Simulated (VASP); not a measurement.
A convergence study with VASP on Cl (space group no. 64 when undisturbed): a few settings are varied, all else stays as given below, so the limit is that of these other settings. One atom is moved off its site, so that forces are finite.

```
CELL_PARAMETERS angstrom
      2.24672    -3.12936     0.00000
      2.24672     3.12936     0.00000
      0.00000     0.00000     8.28478
ATOMIC_POSITIONS crystal
  Cl 0.87700 0.87700 0.90304
  Cl 0.62300 0.62300 0.39700
  Cl 0.37700 0.37700 0.60300
  Cl 0.12300 0.12300 0.10300
```

Method: PBEsol GGA, VASP's PBE PAW potentials (set 64) (plane waves; VASP). The last row used: 300 eV cut-off, 7×7×3 Γ-centred mesh, Fermi-Dirac smearing of 0.010 eV, potentials Cl.

```json
[
 {"setting": "NBANDS = 14", "largest force (eV/Å)": "(withheld)", "irreducible k-points": "44"},
 {"setting": "NBANDS = 15", "largest force (eV/Å)": "0.540", "irreducible k-points": "44"},
 {"setting": "NBANDS = 16", "largest force (eV/Å)": "0.539", "irreducible k-points": "44"},
 {"setting": "NBANDS = 17", "largest force (eV/Å)": "0.539", "irreducible k-points": "44"},
 {"setting": "NBANDS = 18", "largest force (eV/Å)": "0.539", "irreducible k-points": "44"},
 {"setting": "NBANDS = 20", "largest force (eV/Å)": "0.539", "irreducible k-points": "44"},
 {"setting": "NBANDS = 24", "largest force (eV/Å)": "0.539", "irreducible k-points": "44"},
 {"setting": "NBANDS = 30", "largest force (eV/Å)": "0.540", "irreducible k-points": "44"},
 {"setting": "NBANDS = 46", "largest force (eV/Å)": "0.540", "irreducible k-points": "44"}
]
```

Q: Some entries are withheld; supply them.

A: 
- NBANDS = 14, largest force (eV/Å): 0.538

VASP warned of too few bands at NBANDS = 14.

Left out are rungs that failed or repeat a setting and relaxations that didn't move; long series are thinned to 24 rows.

The structure is a typed Cl crystal (space group no. 64). The cell was not relaxed at this level, it is distorted from the ideal structure. The warning at NBANDS = 14 means that no band was left empty. The force hardly changes, since solid chlorine is a molecular insulator and its filled bands all fit.
